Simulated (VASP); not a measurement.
Output of a VASP run:

### OSZICAR
```
       N       E                     dE             d eps       ncg     rms          rms(c)
DAV:   1     0.297720401963E+03    0.29772E+03   -0.14431E+04  5408   0.123E+03
DAV:   2    -0.384217699086E+01   -0.30156E+03   -0.29882E+03  5504   0.398E+02
DAV:   3    -0.418582181570E+02   -0.38016E+02   -0.37469E+02  9872   0.118E+02
DAV:   4    -0.441282386735E+02   -0.22700E+01   -0.22668E+01  7056   0.270E+01
DAV:   5    -0.442669094637E+02   -0.13867E+00   -0.13866E+00  8680   0.597E+00    0.186E+01
DAV:   6    -0.413227751378E+02    0.29441E+01   -0.43504E+01  7744   0.479E+01    0.701E+00
DAV:   7    -0.407195035052E+02    0.60327E+00   -0.84948E+00  7296   0.206E+01    0.504E+00
DAV:   8    -0.406512444187E+02    0.68259E-01   -0.84848E-01  7520   0.739E+00    0.113E+00
DAV:   9    -0.406392571785E+02    0.11987E-01   -0.17489E-01  7768   0.377E+00    0.503E-01
DAV:  10    -0.406386387431E+02    0.61844E-03   -0.14517E-02  8408   0.126E+00    0.384E-01
DAV:  11    -0.406383944013E+02    0.24434E-03   -0.52495E-03  7480   0.581E-01    0.647E-02
DAV:  12    -0.406383705660E+02    0.23835E-04   -0.51834E-04  7760   0.181E-01    0.574E-02
DAV:  13    -0.406383726175E+02   -0.20515E-05   -0.72073E-05  7792   0.685E-02    0.844E-03
DAV:  14    -0.406383708297E+02    0.17879E-05   -0.99391E-06  6952   0.271E-02    0.471E-03
DAV:  15    -0.406383703636E+02    0.46608E-06   -0.40330E-07  4992   0.538E-03
   1 F= -.40638370E+02 E0= -.40629784E+02  d E =-.171721E-01
```

File OUTCAR:
```
------------------------ aborting loop because EDIFF is reached ----------------------------------------
  FORCE on cell =-STRESS in cart. coord.  units (eV):
  Direction    XX          YY          ZZ          XY          YZ          ZX
  --------------------------------------------------------------------------------------
  Total        1.2593389      1.0263067      0.9130830      0.0869118      0.0362544      0.4397921
  in kB       24.0532634     19.6023699     17.4398058      1.6600072      0.6924565      8.3999912
  external PRESSURE =      20.3651463 kB  Pullay stress =       0.0000000 kB
  volume of cell :       83.88
      direct lattice vectors                 reciprocal lattice vectors
     0.000000000  4.117515000  4.262900000    -0.209247921  0.121432466  0.117291046
     2.389510000  0.000000000  4.262900000     0.209247921 -0.121432466  0.117291046
     2.389510000  4.117515000  0.000000000     0.209247921  0.121432466 -0.117291046
 POSITION                                       TOTAL-FORCE (eV/Angst)
 -----------------------------------------------------------------------------------
      2.37485      4.11549      4.24702         0.398752     -0.051296      0.338891
      3.58839      6.20415      6.37817        -0.089151     -0.261535      0.417144
      2.43596      6.85522      4.26092        -0.566722      0.214476      0.020378
      2.38277      1.32492      4.26159         0.134584      0.090500     -0.089260
      1.16589      3.40259      2.17151         0.147474      0.180740     -0.631116
      1.19444      0.74395      2.12674        -0.024937     -0.172886     -0.056036
 -----------------------------------------------------------------------------------
    total drift:                               -0.000120      0.000329     -0.000231
  FREE ENERGIE OF THE ION-ELECTRON SYSTEM (eV)
  ---------------------------------------------------
  free  energy   TOTEN  =       -40.6383703636 eV

  energy  without entropy=      -40.6211982296  energy(sigma->0) =      -40.62978430
```
(Selected blocks of OUTCAR.)

File POSCAR:
```
TiSi2
1
    0.0000000000     4.1175150000     4.2629000000
    2.3895100000     0.0000000000     4.2629000000
    2.3895100000     4.1175150000     0.0000000000
Ti Si
2 4
Direct
  0.5009590000   0.4953160000   0.4985500000
  0.7506240000   0.7455800000   0.7561470000
  0.8224940000   0.1770410000   0.8423980000
  0.1621450000   0.8375480000   0.1596310000
  0.4239240000   0.0854740000   0.4024470000
  0.0898540000   0.4090420000   0.0908260000
```

### Question
Write an INCAR and KPOINTS that could have produced this output.

### Answer
This is not unique; one that fits is the input of the run itself, PBE GGA, plane waves, VASP's PBE PAW potentials (set 64).

KPOINTS:
```
Automatic mesh
0
Gamma
6 6 6
0 0 0
```

### INCAR
```
ALGO=Normal
EDIFF=1E-6
ENCUT=300
GGA=PE
ISIF=2
ISMEAR=0
LASPH=.TRUE.
LCHARG=.FALSE.
LMAXMIX=4
LREAL=.FALSE.
LWAVE=.FALSE.
NELM=100
PREC=Accurate
SIGMA=0.136
SYSTEM=TiSi2
```

POTCAR, in this order: Ti_sv Si (PBE.64 set). Program: vasp_std.

At this cut-off the stress carries a Pulay error, which pulls relaxed volumes low.

The structure comes from a computed database's TiSi2 entry; how it stands against other phases isn't given here. The cell was not relaxed at this level, atoms are displaced from their ideal sites.
